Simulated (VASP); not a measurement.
VASP runs on CeHg (space group Pm-3m) share one base input (PBE GGA, plane waves, VASP's PBE PAW potentials (set 64)) and change the settings named in each case.

File KPOINTS:
```
kpoints
0
Gamma
  9 9 9
0 0 0
```

### INCAR
```
! general
SYSTEM  = CeHg
PREC    = Accurate
ENCUT   = 400   ! plane-wave cut-off (eV)
LREAL   = .FALSE.   ! projection in real space or not
LASPH   = .TRUE.

! electronic loop
EDIFF   = 1E-6   ! SCF stop (eV)
NELM    = 100   ! most electronic steps
ALGO    = Normal
LMAXMIX = 6

! smearing
ISMEAR  = 1
SIGMA   = 0.1   ! width (eV)

! functional
GGA     = PE   ! PBE

! spin
ISPIN   = 2   ! spin-polarised

! ions
ISIF    = 2   ! forces and stress, cell fixed

! output
LWAVE   = .FALSE.
LCHARG  = .FALSE.
LORBIT  = 10
```

File POSCAR:
```
CeHg
1
    3.8415200000     0.0000000000     0.0000000000
    0.0000000000     3.8415200000     0.0000000000
    0.0000000000     0.0000000000     3.8415200000
Ce Hg
1 1
Direct
  0.0000000000   0.0000000000   0.0000000000
  0.5000000000   0.5000000000   0.5000000000
```

POTCAR, in this order: Ce Hg (PBE.64 set). Program: vasp_std. The INCAR's line for the spin-polarised start is left out here.

```
change                                E(σ→0) (eV/atom)  pressure (GPa)  moment (μB)    −TS (eV)  irreducible k-points
------------------------------------  ----------------  --------------  -----------  ----------  --------------------
base run                                       -3.3428           -0.97         1.36     -0.0076                    35
KPOINTS 2×2×2 Monkhorst-Pack mesh              -2.6143            0.99        -1.11     -0.0360                     1
KPOINTS 8×8×8 Monkhorst-Pack mesh           (withheld)      (withheld)   (withheld)  (withheld)                    20
KPOINTS 9×9×9 Monkhorst-Pack mesh              -3.3428           -0.97         1.36     -0.0076                    35
KPOINTS 10×10×10 Monkhorst-Pack mesh           -3.3456           -0.87         1.35     -0.0061                    35
```

Q: Complete the blanks.

A: 
- KPOINTS 8×8×8 Monkhorst-Pack mesh, E(σ→0) (eV/atom): -3.3463
- KPOINTS 8×8×8 Monkhorst-Pack mesh, pressure (GPa): -0.77
- KPOINTS 8×8×8 Monkhorst-Pack mesh, moment (μB): 1.54
- KPOINTS 8×8×8 Monkhorst-Pack mesh, −TS (eV): -0.0063

The differences between the 8×8×8, 9×9×9 and 10×10×10 meshes are scatter from k-point sampling, not physics: the moment (1.54, 1.36 and 1.35 μB) and the pressure are not fully converged at 8×8×8. The 2×2×2 mesh, with one irreducible k-point, is far too coarse.

The run has a spin-polarised start. Unless said otherwise, spin-orbit coupling is left out, though it shifts the bands of the heavy elements here.

Left out are runs that ran out of time, are held back, or changed the cell or the kind of run, fixed moments of cells without a moment, rows past the twelfth, gaps on odd meshes, pressures of charged cells and columns that move by less than the noise.

The structure comes from a computed database's CeHg entry (Pm-3m); how it stands against other phases isn't given here. The cell was not relaxed at this level. Each run started with the moment on Ce pointing up, and no other spin order was tried. The 2×2×2 run ended with the total moment reversed; without spin-orbit coupling, its overall sign has no physical meaning.
